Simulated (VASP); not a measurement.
Calculation: PBE GGA, VASP's PBE PAW potentials (set 64) (plane waves; VASP).

VASP ran on this input.

File POSCAR:
```
Ge3Si5
1
    5.5623087189    -0.0009942661     0.0000000000
   -0.0009942661     5.5623087189     0.0000000000
    0.0000000000     0.0000000000     5.5619585538
Ge Si
3 5
Direct
  0.9967574921   0.9967574921   0.9966911425
  0.2500000000   0.2500000000   0.2564604227
  0.5032425079   0.5032425079   0.9966911425
  0.7500000000   0.7500000000   0.2561071703
  0.5030563456   0.9969436544   0.5029224901
  0.7500000000   0.2500000000   0.7441025710
  0.9969436544   0.5030563456   0.5029224901
  0.2500000000   0.7500000000   0.7441025710
```

### INCAR
```
! general
SYSTEM  = Ge3Si5
PREC    = Accurate
ENCUT   = 400
LREAL   = .FALSE.
LASPH   = .TRUE.

! electronic loop
EDIFF   = 1E-6
NELM    = 100
ALGO    = Normal
LMAXMIX = 4

! smearing
ISMEAR  = 0
SIGMA   = 0.05

! functional
GGA     = PE

! output
LWAVE   = .TRUE.
LCHARG  = .FALSE.
```

File KPOINTS:
```
Automatic mesh
0
Gamma
4 4 4
0 0 0
```

POTCAR, in this order: Ge_d Si (PBE.64 set). Program: vasp_std.

What VASP printed:

File OSZICAR:
```
       N       E                     dE             d eps       ncg     rms          rms(c)
DAV:   1     0.516162027744E+03    0.51616E+03   -0.25075E+04  1858   0.278E+03
DAV:   2     0.522670295847E+02   -0.46389E+03   -0.44939E+03  1562   0.750E+02
DAV:   3    -0.363076524938E+02   -0.88575E+02   -0.86022E+02  1869   0.183E+02
DAV:   4    -0.409186147503E+02   -0.46110E+01   -0.45816E+01  1884   0.493E+01
DAV:   5    -0.410424606758E+02   -0.12385E+00   -0.12359E+00  1931   0.853E+00    0.828E+00
DAV:   6    -0.406862257801E+02    0.35623E+00   -0.24699E-01  1855   0.288E+00    0.499E+00
DAV:   7    -0.405131024772E+02    0.17312E+00   -0.41194E-01  1747   0.342E+00    0.332E-01
DAV:   8    -0.405174783200E+02   -0.43758E-02   -0.38674E-02  1920   0.329E+00    0.210E-01
DAV:   9    -0.405191546737E+02   -0.16764E-02   -0.45889E-03  2104   0.151E+00    0.118E-01
DAV:  10    -0.405194449039E+02   -0.29023E-03   -0.74110E-04  1950   0.216E-01    0.648E-02
DAV:  11    -0.405196185724E+02   -0.17367E-03   -0.26339E-04  1724   0.336E-01    0.117E-02
DAV:  12    -0.405196229474E+02   -0.43750E-05   -0.27622E-05  2188   0.360E-02    0.591E-03
DAV:  13    -0.405196244268E+02   -0.14794E-05   -0.31946E-06  1383   0.749E-02    0.374E-03
DAV:  14    -0.405196246437E+02   -0.21687E-06   -0.45195E-07  1077   0.151E-02
   1 F= -.40519625E+02 E0= -.40519625E+02  d E =-.181858E-10
```

**OUTCAR**
```
------------------------ aborting loop because EDIFF is reached ----------------------------------------
  FORCE on cell =-STRESS in cart. coord.  units (eV):
  Direction    XX          YY          ZZ          XY          YZ          ZX
  --------------------------------------------------------------------------------------
  Total       -0.0466885     -0.0466885     -0.0414737     -0.0627797      0.0000000      0.0000000
  in kB       -0.4346934     -0.4346934     -0.3861409     -0.5845103      0.0000000      0.0000000
  external PRESSURE =      -0.4185092 kB  Pullay stress =       0.0000000 kB
  volume of cell :      172.08
      direct lattice vectors                 reciprocal lattice vectors
     5.562308719 -0.000994266  0.000000000     0.179781469  0.000032136  0.000000000
    -0.000994266  5.562308719  0.000000000     0.000032136  0.179781469  0.000000000
     0.000000000  0.000000000  5.561958554     0.000000000  0.000000000  0.179792782
 POSITION                                       TOTAL-FORCE (eV/Angst)
 -----------------------------------------------------------------------------------
      5.54328      5.54328      5.54355         0.002271      0.002271      0.010069
      1.39033      1.39033      1.42642         0.000000      0.000000     -0.012472
      2.79869      2.79869      5.54355        -0.002271     -0.002271      0.010069
      4.17099      4.17099      1.42446         0.000000      0.000000     -0.012075
      2.79716      5.54481      2.79723        -0.002451      0.002451      0.006498
      4.17148      1.38983      4.13867         0.000000      0.000000     -0.004293
      5.54481      2.79716      2.79723         0.002451     -0.002451      0.006498
      1.38983      4.17148      4.13867         0.000000      0.000000     -0.004293
 -----------------------------------------------------------------------------------
    total drift:                                0.000000      0.000000     -0.003293
  FREE ENERGIE OF THE ION-ELECTRON SYSTEM (eV)
  ---------------------------------------------------
  free  energy   TOTEN  =       -40.5196246437 eV

  energy  without entropy=      -40.5196246437  energy(sigma->0) =      -40.51962464
```
(Selected blocks of OUTCAR.)
